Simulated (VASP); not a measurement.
These are LDA (Ceperley-Alder, Perdew-Zunger), VASP's LDA PAW potentials (set 64) (plane waves; VASP 6.6.1) values and carry that method's errors.

VASP input:

**POSCAR**
```
PbS
1.0
  0.0000000000   2.8078166822   2.8078166822
  2.8078166822   0.0000000000   2.8078166822
  2.8078166822   2.8078166822   0.0000000000
Pb S
1 1
Direct
  0.0000000000   0.0000000000   0.0000000000
  0.5000000000   0.5000000000   0.5000000000
```

**INCAR**
```
# general
SYSTEM   =  PbS
PREC     =  Accurate
ENCUT    =  500
LREAL    =  F   # projection in real space or not
LASPH    =  T

# electronic loop
EDIFF    =  1E-6   # SCF stop (eV)
NELM     =  100   # most electronic steps
ALGO     =  Normal
LMAXMIX  =  4   # l cut-off of mixed one-centre charges

# smearing
ISMEAR   =  0
SIGMA    =  0.05

# ions
IBRION   =  2   # conjugate gradients
NSW      =  40   # most ionic steps
ISIF     =  3   # ions, shape and volume
EDIFFG   =  -0.02
PSTRESS  =  200

# output
LWAVE    =  F
LCHARG   =  F
```

### KPOINTS
```
kpoints
0
Gamma
  8 8 8
```

POTCAR, in this order: Pb_d S (LDA.64 set). Program: vasp_std.

Output

File OSZICAR:
```
       N       E                     dE             d eps       ncg     rms          rms(c)
DAV:   1     0.158787597715E+03    0.15879E+03   -0.98161E+03   820   0.151E+03
DAV:   2     0.236841286960E+01   -0.15642E+03   -0.15261E+03   872   0.369E+02
DAV:   3    -0.987518582011E+01   -0.12244E+02   -0.12197E+02  1058   0.108E+02
DAV:   4    -0.101861281354E+02   -0.31094E+00   -0.31080E+00   938   0.186E+01
DAV:   5    -0.101971979685E+02   -0.11070E-01   -0.11069E-01  1156   0.354E+00    0.644E+00
DAV:   6    -0.985323479131E+01    0.34396E+00   -0.95696E-01  1270   0.947E+00    0.441E+00
DAV:   7    -0.984278365056E+01    0.10451E-01   -0.11922E-01   958   0.220E+00    0.201E+00
DAV:   8    -0.984004165235E+01    0.27420E-02   -0.10341E-02  1004   0.136E+00    0.185E-01
DAV:   9    -0.983982501269E+01    0.21664E-03   -0.11178E-03  1152   0.382E-01    0.931E-02
DAV:  10    -0.983984712270E+01   -0.22110E-04   -0.15168E-04   926   0.136E-01    0.292E-02
DAV:  11    -0.983984154494E+01    0.55778E-05   -0.37120E-05  1154   0.811E-02    0.209E-02
DAV:  12    -0.983984167430E+01   -0.12935E-06   -0.19564E-06   730   0.128E-02
   1 F= -.43132719E+01 E0= -.43132719E+01  d E =-.431327E+01
       N       E                     dE             d eps       ncg     rms          rms(c)
DAV:   1    -0.172504042409E+02   -0.74106E+01   -0.21604E+02  1028   0.248E+02    0.206E+01
DAV:   2    -0.945463078089E+01    0.77958E+01   -0.18590E+01   992   0.129E+02    0.575E+00
DAV:   3    -0.858281602255E+01    0.87181E+00   -0.38475E+00  1016   0.442E+01    0.185E+00
DAV:   4    -0.860114310517E+01   -0.18327E-01   -0.16809E-01   998   0.421E+00    0.789E-01
DAV:   5    -0.860832095818E+01   -0.71779E-02   -0.11948E-02  1040   0.146E+00    0.212E-01
DAV:   6    -0.860965030154E+01   -0.13293E-02   -0.18816E-03  1214   0.581E-01    0.854E-02
DAV:   7    -0.860958957205E+01    0.60729E-04   -0.15962E-04   916   0.102E-01    0.386E-02
DAV:   8    -0.860958993984E+01   -0.36779E-06   -0.40286E-06   990   0.186E-02
   2 F= -.41215961E+01 E0= -.41215961E+01  d E =0.191676E+00
       N       E                     dE             d eps       ncg     rms          rms(c)
DAV:   1    -0.123564986138E+02   -0.37469E+01   -0.10211E+02  1028   0.250E+02    0.105E+01
DAV:   2    -0.998318736839E+01    0.23733E+01   -0.58123E+00  1004   0.478E+01    0.381E+00
DAV:   3    -0.953289276589E+01    0.45029E+00   -0.19941E+00  1010   0.283E+01    0.694E-01
DAV:   4    -0.953525809828E+01   -0.23653E-02   -0.64828E-02   954   0.303E+00    0.269E-01
DAV:   5    -0.953455513618E+01    0.70296E-03   -0.34434E-03  1144   0.926E-01    0.839E-02
DAV:   6    -0.953456239538E+01   -0.72592E-05   -0.33176E-04  1254   0.221E-01    0.503E-02
DAV:   7    -0.953455356793E+01    0.88275E-05   -0.18274E-05  1022   0.613E-02    0.139E-02
DAV:   8    -0.953455189123E+01    0.16767E-05   -0.94605E-06   992   0.647E-02    0.583E-03
DAV:   9    -0.953455197078E+01   -0.79554E-07   -0.26012E-07   424   0.887E-03
   3 F= -.44292975E+01 E0= -.44292975E+01  d E =-.116026E+00
       N       E                     dE             d eps       ncg     rms          rms(c)
DAV:   1    -0.952316364517E+01    0.11388E-01   -0.35274E-02  1034   0.394E+00    0.214E-01
DAV:   2    -0.952218331766E+01    0.98033E-03   -0.21060E-03  1016   0.102E+00    0.692E-02
DAV:   3    -0.952202743050E+01    0.15589E-03   -0.66445E-04  1028   0.543E-01    0.141E-02
DAV:   4    -0.952202861757E+01   -0.11871E-05   -0.17526E-05   824   0.447E-02    0.541E-03
DAV:   5    -0.952202882752E+01   -0.20995E-06   -0.94164E-07   640   0.151E-02
   4 F= -.44294230E+01 E0= -.44294230E+01  d E =-.116151E+00
```

**OUTCAR**
```
------------------------ aborting loop because EDIFF is reached ----------------------------------------
  FORCE on cell =-STRESS in cart. coord.  units (eV):
  Direction    XX          YY          ZZ          XY          YZ          ZX
  --------------------------------------------------------------------------------------
  Total        5.0802515      5.0802515      5.0802515      0.0000000      0.0000000     -0.0000000
  in kB      199.5148143    199.5148143    199.5148143      0.0000000      0.0000000     -0.0000000
  external PRESSURE =      -0.4851857 kB  Pullay stress =     200.0000000 kB
  volume of cell :       40.80
      direct lattice vectors                 reciprocal lattice vectors
    -0.000000000  2.732311541  2.732311541    -0.182995238  0.182995238  0.182995238
     2.732311541 -0.000000000  2.732311541     0.182995238 -0.182995238  0.182995238
     2.732311541  2.732311541  0.000000000     0.182995238  0.182995238 -0.182995238
  FREE ENERGIE OF THE ION-ELECTRON SYSTEM (eV)
  ---------------------------------------------------
  free  energy   TOTEN  =        -9.5220288275 eV

  energy  without entropy=       -9.5220288275  energy(sigma->0) =       -9.52202883
  enthalpy is  TOTEN    =        -4.4294230496 eV   P V=        5.0926057779

 reached required accuracy - stopping structural energy minimisation
```
(Selected blocks of OUTCAR.)

CONTCAR:
```
PbS
   1.00000000000000
    -0.0000000000000000    2.7323115407783267    2.7323115407783267
     2.7323115407783267   -0.0000000000000000    2.7323115407783267
     2.7323115407783267    2.7323115407783267    0.0000000000000000
  Pb              S
     1     1
Direct
     0.0000000000000000    1.0000000000000000    1.0000000000000000
     0.5000000000000000    0.5000000000000000    0.5000000000000000
```

Energy and stress use the plane-wave basis of the starting cell.

The compound is PbS in the rock salt structure. This run relaxes it under an external pressure of 20 GPa. Real PbS leaves rock salt for another structure well below that pressure, so the compressed cell is hypothetical. Symmetry was kept, so distortions that lower it aren't found.
